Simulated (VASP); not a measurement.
Method: PBE GGA, VASP's PBE PAW potentials (set 64) (plane waves; VASP).

A VASP calculation is set up with these files.

KPOINTS:
```
Automatic mesh
0
Gamma
10 10 10
0 0 0
```

**POSCAR**
```
AlN
1.0
  0.0000000000   2.2005493169   2.1675410771
  2.1675410771   0.0000000000   2.1675410771
  2.1675410771   2.2005493169   0.0000000000
Al N
1 1
Cartesian
  0.0000000000   0.0000000000   0.0000000000
  1.0837705386   1.1002746585   1.0837705386
```

INCAR:
```
SYSTEM = AlN
PREC = Accurate
ENCUT = 600
EDIFF = 1E-7
NELM = 100
ALGO = Normal
LREAL = .FALSE.
LASPH = .TRUE.
ISMEAR = 0
SIGMA = 0.05
GGA = PE
LWAVE = .FALSE.
LCHARG = .FALSE.
ISIF = 2
IBRION = 2
NSW = 30
EDIFFG = -0.01
```

POTCAR, in this order: Al N (PBE.64 set). Program: vasp_std.

Output

**OUTCAR**
```
 ion  position               nearest neighbor table
   1  0.000  0.000  0.000-   2 1.89   2 1.89   2 1.89   2 1.89
   2  0.250  0.250  0.250-   1 1.89   1 1.89   1 1.89   1 1.89
  LATTYP: Found a body centered tetragonal cell.
 ALAT       =     3.0653659882
 C/A-ratio  =     1.4357498095
 Subroutine PRICEL returns:
 Original cell was already a primitive cell.
 Subroutine GETGRP returns: Found  8 space group operations
The static configuration has the point symmetry D_2d.
The dynamic configuration has the point symmetry D_2d.
 Subroutine INISYM returns: Found  8 space group operations
 Subroutine IBZKPT returns following result:
 Found    102 irreducible k-points:

 Following reciprocal coordinates:
            Coordinates               Weight
  0.000000  0.000000  0.000000      1.000000
  0.100000  0.000000  0.000000      8.000000
  0.200000  0.000000  0.000000      8.000000
  0.300000  0.000000  0.000000      8.000000
  0.400000  0.000000  0.000000      8.000000
  0.500000  0.000000  0.000000      4.000000
  0.100000  0.100000  0.000000      4.000000
  0.200000  0.100000  0.000000     16.000000
...
```

File OSZICAR:
```
       N       E                     dE             d eps       ncg     rms          rms(c)
DAV:   1     0.143031272948E+02    0.14303E+02   -0.45395E+03  1696   0.957E+02
DAV:   2    -0.164995982274E+02   -0.30803E+02   -0.29486E+02  2056   0.166E+02
DAV:   3    -0.172280421232E+02   -0.72844E+00   -0.72844E+00  2000   0.325E+01
DAV:   4    -0.172303871722E+02   -0.23450E-02   -0.23450E-02  2456   0.168E+00
DAV:   5    -0.172303915851E+02   -0.44129E-05   -0.44129E-05  2040   0.532E-02    0.865E+00
DAV:   6    -0.148516589735E+02    0.23787E+01   -0.13499E+01  1928   0.250E+01    0.293E+00
DAV:   7    -0.148412432525E+02    0.10416E-01   -0.11122E-01  1760   0.340E+00    0.199E+00
DAV:   8    -0.148354387475E+02    0.58045E-02   -0.18451E-02  1864   0.198E+00    0.399E-01
DAV:   9    -0.148351445889E+02    0.29416E-03   -0.77965E-04  2368   0.234E-01    0.205E-01
DAV:  10    -0.148352492149E+02   -0.10463E-03   -0.29235E-04  1848   0.147E-01    0.408E-02
DAV:  11    -0.148352456807E+02    0.35342E-05   -0.11856E-05  2080   0.270E-02    0.147E-02
DAV:  12    -0.148352459319E+02   -0.25123E-06   -0.13156E-06  1792   0.115E-02    0.102E-03
DAV:  13    -0.148352459453E+02   -0.13376E-07   -0.21287E-08  1240   0.133E-03
   1 F= -.14835246E+02 E0= -.14835246E+02  d E =-.148352E+02
```

**OUTCAR**
```
------------------------ aborting loop because EDIFF is reached ----------------------------------------
  FORCE on cell =-STRESS in cart. coord.  units (eV):
  Direction    XX          YY          ZZ          XY          YZ          ZX
  --------------------------------------------------------------------------------------
  Total        0.8744405      0.6073934      0.8744405      0.0000000      0.0000000      0.0000000
  in kB       67.7555803     47.0635702     67.7555803      0.0000000      0.0000000      0.0000000
  external PRESSURE =      60.8582436 kB  Pullay stress =       0.0000000 kB
  volume of cell :       20.68
      direct lattice vectors                 reciprocal lattice vectors
     0.000000000  2.200549317  2.167541077    -0.230676136  0.227215994  0.230676136
     2.167541077  0.000000000  2.167541077     0.230676136 -0.227215994  0.230676136
     2.167541077  2.200549317  0.000000000     0.230676136  0.227215994 -0.230676136
  FREE ENERGIE OF THE ION-ELECTRON SYSTEM (eV)
  ---------------------------------------------------
  free  energy   TOTEN  =       -14.8352459453 eV

  energy  without entropy=      -14.8352459453  energy(sigma->0) =      -14.83524595

 reached required accuracy - stopping structural energy minimisation
```
(Selected blocks of OUTCAR.)

The compound is AlN in the zinc blende structure, a metastable form; wurtzite is the usual one. This cell was strained or had an atom moved on purpose.
